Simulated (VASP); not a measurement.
These are TPSS meta-GGA, VASP's PBE PAW potentials (set 64) (plane waves; VASP 6.6.1) values and carry that method's errors.

VASP ran on this input.

### POSCAR
```
YN
1
    0.0000000000     2.4498670440     2.4498670440
    2.4498670440    -0.0000000000     2.4498670440
    2.4498670440     2.4498670440    -0.0000000000
Y N
1 1
Direct
  0.0000000000   0.0000000000   0.0000000000
  0.5000000000   0.5000000000   0.5000000000
```

### INCAR
```
# general
SYSTEM =YN
PREC   =Accurate
ENCUT  =520
LREAL  =.FALSE.
LASPH  =.TRUE.

# electronic loop
EDIFF  =1E-7
NELM   =100
ALGO   =Normal
LMAXMIX=4
LMIXTAU=.TRUE.

# smearing
ISMEAR =-5

# functional
METAGGA=TPSS

# ions
ISIF   =2

# output
LWAVE  =.FALSE.
LCHARG =.FALSE.
LORBIT =11
NEDOS  =601
```

KPOINTS:
```
K-points
0
Gamma
  10 10 10
0 0 0
```

### KPOINTS_OPT
```
k-points along high-symmetry lines
10
Line-mode
Reciprocal
  0.000000   0.000000   0.000000 ! GAMMA
  0.500000   0.000000   0.500000 ! X

  0.500000   0.000000   0.500000 ! X
  0.625000   0.250000   0.625000 ! U

  0.375000   0.375000   0.750000 ! K
  0.000000   0.000000   0.000000 ! GAMMA

  0.000000   0.000000   0.000000 ! GAMMA
  0.500000   0.500000   0.500000 ! L

  0.500000   0.500000   0.500000 ! L
  0.500000   0.250000   0.750000 ! W

  0.500000   0.250000   0.750000 ! W
  0.500000   0.000000   0.500000 ! X
```

POTCAR, in this order: Y_sv N (PBE.64 set). Program: vasp_std.

Output of the run:

**OSZICAR**
```
       N       E                     dE             d eps       ncg     rms          rms(c)
DAV:   1     0.841479840751E+02    0.84148E+02   -0.10850E+04  1540   0.214E+03
DAV:   2    -0.850237552820E+01   -0.92650E+02   -0.85385E+02  1740   0.351E+02
DAV:   3    -0.147588068676E+02   -0.62564E+01   -0.60535E+01  1892   0.939E+01
DAV:   4    -0.149796836483E+02   -0.22088E+00   -0.21991E+00  1640   0.174E+01
DAV:   5    -0.149873324551E+02   -0.76488E-02   -0.76408E-02  1908   0.356E+00    0.647E+01
DAV:   6    -0.285019576489E+02   -0.13515E+02   -0.94823E+01  1152   0.112E+02    0.234E+01
DAV:   7    -0.286119199326E+02   -0.10996E+00   -0.40682E+00  1572   0.224E+01    0.121E+01
DAV:   8    -0.287116280033E+02   -0.99708E-01   -0.10665E+00  1548   0.124E+01    0.206E+00
DAV:   9    -0.289671582873E+02   -0.25553E+00   -0.27331E-01  1776   0.552E+00    0.222E+00
DAV:  10    -0.289363462412E+02    0.30812E-01   -0.13264E-01  1316   0.330E+00    0.100E+00
DAV:  11    -0.289596335786E+02   -0.23287E-01   -0.10202E-01  1512   0.337E+00    0.289E-01
DAV:  12    -0.289828083455E+02   -0.23175E-01   -0.15671E-02  1540   0.133E+00    0.217E-01
DAV:  13    -0.289834740836E+02   -0.66574E-03   -0.20973E-03  1656   0.419E-01    0.114E-01
DAV:  14    -0.289834112693E+02    0.62814E-04   -0.28074E-04  1692   0.123E-01    0.469E-02
DAV:  15    -0.289834534417E+02   -0.42172E-04   -0.12821E-04  1388   0.102E-01    0.445E-02
DAV:  16    -0.289835087752E+02   -0.55333E-04   -0.59109E-05  1268   0.740E-02    0.973E-03
DAV:  17    -0.289835161894E+02   -0.74142E-05   -0.49257E-06  1232   0.265E-02    0.453E-03
DAV:  18    -0.289835166370E+02   -0.44756E-06   -0.26518E-07  1356   0.503E-03    0.216E-03
DAV:  19    -0.289835175916E+02   -0.95463E-06   -0.28628E-07  1312   0.543E-03    0.166E-03
DAV:  20    -0.289835173389E+02    0.25273E-06   -0.21920E-08   632   0.190E-03    0.109E-03
DAV:  21    -0.289835177060E+02   -0.36709E-06   -0.19346E-08   624   0.133E-03    0.295E-04
DAV:  22    -0.289835175779E+02    0.12808E-06   -0.69140E-09   596   0.854E-04    0.129E-04
DAV:  23    -0.289835176034E+02   -0.25521E-07   -0.13423E-09   600   0.346E-04
   1 F= -.28983518E+02 E0= -.28983518E+02  d E =0.000000E+00
       N       E                     dE             ncg
       N       E                     dE             ncg
```

File OUTCAR:
```
------------------------ aborting loop because EDIFF is reached ----------------------------------------
  FORCE on cell =-STRESS in cart. coord.  units (eV):
  Direction    XX          YY          ZZ          XY          YZ          ZX
  --------------------------------------------------------------------------------------
  Total       -0.0077929     -0.0077929     -0.0077929      0.0000000     -0.0000000      0.0000000
  in kB       -0.4245719     -0.4245719     -0.4245719      0.0000000     -0.0000000      0.0000000
  external PRESSURE =      -0.4245719 kB  Pullay stress =       0.0000000 kB
  volume of cell :       29.41
      direct lattice vectors                 reciprocal lattice vectors
     0.000000000  2.449867044  2.449867044    -0.204092708  0.204092708  0.204092708
     2.449867044  0.000000000  2.449867044     0.204092708 -0.204092708  0.204092708
     2.449867044  2.449867044  0.000000000     0.204092708  0.204092708 -0.204092708
 POSITION                                       TOTAL-FORCE (eV/Angst)
 -----------------------------------------------------------------------------------
      0.00000      0.00000      0.00000        -0.000000     -0.000000     -0.000000
      2.44987      2.44987      2.44987         0.000000      0.000000      0.000000
 -----------------------------------------------------------------------------------
    total drift:                                0.000000      0.000000      0.000000
  FREE ENERGIE OF THE ION-ELECTRON SYSTEM (eV)
  ---------------------------------------------------
  free  energy   TOTEN  =       -28.9835176034 eV

  energy  without entropy=      -28.9835176034  energy(sigma->0) =      -28.98351760

 total charge

# of ion       s       p       d       f       tot
--------------------------------------------------
    1        2.183   6.501   1.035   0.090   9.810
    2        1.253   2.427   0.000   0.000   3.679
--------------------------------------------------
tot          3.436   8.927   1.035   0.090  13.489
```
(Selected blocks of OUTCAR.)

The compound is YN in the rock salt structure. It was relaxed first.
